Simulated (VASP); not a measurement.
All values below come from vdW-DF-cx, VASP's PBE PAW potentials (set 64) (plane waves; VASP).

The input files of a VASP run:

### POSCAR
```
TiSe2
1
    1.7468360785    -3.0256089083    -0.0000000000
    1.7468360785     3.0256089083     0.0000000000
    0.0000000000     0.0000000000     5.9186769361
Ti Se
1 2
Direct
  0.0000000000   0.0000000000   1.0000000000
  0.3333330000   0.6666670000   0.2617730474
  0.6666670000   0.3333330000   0.7382269526
```

INCAR:
```
SYSTEM = TiSe2
PREC = Accurate
ENCUT = 520
EDIFF = 1E-7
NELM = 100
ALGO = Normal
LREAL = .FALSE.
LASPH = .TRUE.
ISMEAR = -5
GGA = CX
LUSE_VDW = .TRUE.
AGGAC = 0.0
LMAXMIX = 4
LWAVE = .FALSE.
LCHARG = .TRUE.
LORBIT = 11
NEDOS = 601
ISIF = 2
LEFG = .TRUE.
```

### KPOINTS
```
K-points
0
gamma
11 11 6
0 0 0
```

POTCAR, in this order: Ti_sv Se (PBE.64 set). Program: vasp_std.

The run wrote:

OUTCAR:
```
 ion  position               nearest neighbor table
   1  0.000  0.000  0.000-   2 2.54   3 2.54   3 2.54   2 2.54   3 2.54   2 2.54
   2  0.333  0.667  0.262-   1 2.54   1 2.54   1 2.54
   3  0.667  0.333  0.738-   1 2.54   1 2.54   1 2.54
  LATTYP: Found a hexagonal cell.
 ALAT       =     3.4936722158
 C/A-ratio  =     1.6941134058
 Subroutine PRICEL returns:
 Original cell was already a primitive cell.
 Subroutine GETGRP returns: Found 12 space group operations
The static configuration has the point symmetry D_3d.
The dynamic configuration has the point symmetry D_3d.
 Subroutine INISYM returns: Found 12 space group operations
 Subroutine IBZKPT returns following result:
 Found     84 irreducible k-points:

 Following reciprocal coordinates:
            Coordinates               Weight
  0.000000  0.000000  0.000000      1.000000
  0.090909  0.000000  0.000000      6.000000
  0.181818  0.000000  0.000000      6.000000
  0.272727  0.000000  0.000000      6.000000
  0.363636 -0.000000  0.000000      6.000000
  0.454545 -0.000000  0.000000      6.000000
  0.090909  0.090909  0.000000      6.000000
  0.181818  0.090909  0.000000     12.000000
  0.272727  0.090909  0.000000     12.000000
  0.363636  0.090909  0.000000     12.000000
  0.454545  0.090909  0.000000      6.000000
  0.181818  0.181818  0.000000      6.000000
  0.272727  0.181818  0.000000     12.000000
  0.363636  0.181818  0.000000     12.000000
  0.272727  0.272727  0.000000      6.000000
  0.363636  0.272727  0.000000      6.000000
  0.000000  0.000000  0.166667      2.000000
  0.090909  0.000000  0.166667      6.000000
  0.000000  0.090909  0.166667      6.000000
  0.181818  0.000000  0.166667      6.000000
  0.000000  0.181818  0.166667      6.000000
  0.272727  0.000000  0.166667      6.000000
  0.000000  0.272727  0.166667      6.000000
  0.363636 -0.000000  0.166667      6.000000
 -0.000000  0.363636  0.166667      6.000000
  0.454545 -0.000000  0.166667      6.000000
 -0.000000  0.454545  0.166667      6.000000
  0.090909  0.090909  0.166667     12.000000
  0.181818  0.090909  0.166667     12.000000
 -0.090909  0.272727  0.166667     12.000000
  0.272727  0.090909  0.166667     12.000000
 -0.090909  0.363636  0.166667     12.000000
  0.363636  0.090909  0.166667     12.000000
 -0.090909  0.454545  0.166667     12.000000
  0.454545  0.090909  0.166667     12.000000
  0.181818  0.181818  0.166667     12.000000
  0.272727  0.181818  0.166667     12.000000
 -0.181818  0.454545  0.166667     12.000000
  0.363636  0.181818  0.166667     12.000000
 -0.181818 -0.454545  0.166667     12.000000
   k-points           NKPTS =     84   k-points in BZ     NKDIM =     84   number of bands    NBANDS=     16
   number of dos      NEDOS =    601   number of ions     NIONS =      3
   total plane-waves  NPLWV =  37632
   dimension x,y,z NGX =    28 NGY =   28 NGZ =   48
   dimension x,y,z NGXF=    56 NGYF=   56 NGZF=   96
   ions per type =               1   2
   PREC   = accura    normal or accurate (medium, high low for compatibility)
   ISTART =      0    job   : 0-new  1-cont  2-samecut
   ICHARG =      2    charge: 1-file 2-atom 10-const
   ISPIN  =      1    spin polarized calculation?
   LNONCOLLINEAR =      F non collinear calculations
   LSORBIT =      F    spin-orbit coupling
   INIWAV =      1    electr: 0-lowe 1-rand  2-diag
   ENCUT  =  520.0 eV  38.22 Ry    6.18 a.u.   6.50  6.50 11.00*2*pi/ulx,y,z
   NELM   =    100;   NELMIN=  2; NELMDL= -5     # of ELM steps
   EDIFF  = 0.1E-06   stopping-criterion for ELM
   LREAL  =      F    real-space projection
...
```

### OSZICAR
```
       N       E                     dE             d eps       ncg     rms          rms(c)
DAV:   1     0.205421625652E+03    0.20542E+03   -0.11742E+04  2688   0.148E+03
DAV:   2     0.474997665932E+01   -0.20067E+03   -0.19919E+03  2936   0.370E+02
DAV:   3    -0.150089958082E+02   -0.19759E+02   -0.19661E+02  4232   0.103E+02
DAV:   4    -0.155482538020E+02   -0.53926E+00   -0.53905E+00  3232   0.175E+01
DAV:   5    -0.155712185897E+02   -0.22965E-01   -0.22963E-01  4352   0.303E+00    0.127E+01
DAV:   6    -0.143457296676E+02    0.12255E+01   -0.47126E+01  3680   0.492E+01    0.114E+01
DAV:   7    -0.129240938407E+02    0.14216E+01   -0.30820E+01  3816   0.358E+01    0.501E+00
DAV:   8    -0.126828880628E+02    0.24121E+00   -0.40683E+00  3384   0.149E+01    0.203E+00
DAV:   9    -0.126312228991E+02    0.51665E-01   -0.43979E-01  3448   0.494E+00    0.405E-01
DAV:  10    -0.126318284217E+02   -0.60552E-03   -0.18371E-02  3016   0.116E+00    0.242E-01
DAV:  11    -0.126331558148E+02   -0.13274E-02   -0.19374E-02  3992   0.899E-01    0.195E-01
DAV:  12    -0.126320211408E+02    0.11347E-02   -0.39016E-03  3776   0.413E-01    0.404E-02
DAV:  13    -0.126320487426E+02   -0.27602E-04   -0.54592E-05  2904   0.686E-02    0.262E-02
DAV:  14    -0.126319579449E+02    0.90798E-04   -0.86338E-05  4168   0.621E-02    0.373E-03
DAV:  15    -0.126319636345E+02   -0.56896E-05   -0.18440E-06  2792   0.133E-02    0.252E-03
DAV:  16    -0.126319564066E+02    0.72279E-05   -0.80263E-07  2968   0.604E-03    0.916E-04
DAV:  17    -0.126319572797E+02   -0.87311E-06   -0.50418E-08  1528   0.171E-03    0.337E-04
DAV:  18    -0.126319572123E+02    0.67437E-07   -0.84900E-09  1568   0.976E-04
   1 F= -.12631957E+02 E0= -.12631957E+02  d E =0.000000E+00
```

**OUTCAR**
```
------------------------ aborting loop because EDIFF is reached ----------------------------------------
  FORCE on cell =-STRESS in cart. coord.  units (eV):
  Direction    XX          YY          ZZ          XY          YZ          ZX
  --------------------------------------------------------------------------------------
  Total        0.0697126      0.0697126      0.0807161      0.0000000      0.0000000      0.0000000
  in kB        1.7852624      1.7852625      2.0670505      0.0000000      0.0000000      0.0000000
  external PRESSURE =       1.8791918 kB  Pullay stress =       0.0000000 kB
  volume of cell :       62.56
      direct lattice vectors                 reciprocal lattice vectors
     1.746836078 -3.025608908  0.000000000     0.286231780 -0.165255991  0.000000000
     1.746836078  3.025608908  0.000000000     0.286231780  0.165255991  0.000000000
     0.000000000  0.000000000  5.918676936     0.000000000  0.000000000  0.168956679
  FREE ENERGIE OF THE ION-ELECTRON SYSTEM (eV)
  ---------------------------------------------------
  free  energy   TOTEN  =       -12.6319572123 eV

  energy  without entropy=      -12.6319572123  energy(sigma->0) =      -12.63195721

 total charge

# of ion       s       p       d       tot
------------------------------------------
    1        2.180   6.166   1.860  10.206
    2        1.475   2.352   0.038   3.865
    3        1.475   2.352   0.038   3.865
--------------------------------------------------
tot          5.130  10.869   1.936  17.936

 Electric field gradients after diagonalization (V/A^2)
 (convention: |V_zz| > |V_xx| > |V_yy|)
----------------------------------------------------------------------
 ion       V_xx      V_yy      V_zz     asymmetry (V_yy - V_xx)/ V_zz
----------------------------------------------------------------------
   1      12.741    12.738   -25.479       0.000
   2      10.357    10.356   -20.712       0.000
   3      10.357    10.356   -20.712       0.000
```
(Selected blocks of OUTCAR.)

**OUTCAR**
```
 val. band max:        5.4253170124   @ k =   0.0000   0.0000   0.5000

 cond. band min:       5.0796673829   @ k =   0.4545  -0.0000   0.3333


 Fermi energy:         5.1313975963

 k-point     1 :       0.0000    0.0000    0.0000
  band No.  band energies     occupation
      1     -52.2285      2.00000
      2     -28.5917      2.00000
      3     -28.5735      2.00000
      4     -28.5735      2.00000
      5      -9.0018      2.00000
      6      -7.4657      2.00000
      7      -0.4564      2.00000
      8       2.8580      2.00000
      9       2.8580      2.00000
     10       5.4118      1.56694
     11       5.5890     -0.13691
     12       5.5890     -0.20989
     13       5.6861      0.00000
     14       5.7063      0.00000
     15       5.7063      0.00000
     16       8.4187      0.00000

 k-point     2 :       0.0909    0.0000    0.0000
  band No.  band energies     occupation
      1     -52.2278      2.00000
      2     -28.5900      2.00000
      3     -28.5816      2.00000
      4     -28.5753      2.00000
      5      -8.9081      2.00000
      6      -7.4327      2.00000
      7      -0.3323      2.00000
      8       2.6373      2.00000
      9       2.8826      2.00000
     10       4.6575      2.00435
     11       5.0457      1.76975
     12       5.3479      0.32685
     13       5.6183      0.00000
     14       6.0856      0.00000
     15       6.1614      0.00000
     16       8.1987      0.00000

 k-point     3 :       0.1818    0.0000    0.0000
  band No.  band energies     occupation
      1     -52.2259      2.00000
      2     -28.6033      2.00000
      3     -28.5852      2.00000
      4     -28.5802      2.00000
      5      -8.6400      2.00000
      6      -7.3441      2.00000
      7       0.0269      2.00000
      8       2.1370      2.00000
      9       2.9353      2.00000
     10       3.2682      2.00000
     11       4.4905      2.00000
     12       4.9014      2.02180
     13       5.5019      0.00000
...
```

For a metal the tetrahedron method with Blöchl corrections gives inexact stress and forces.

The compound is TiSe2 in the 1T layered structure. It was relaxed first.
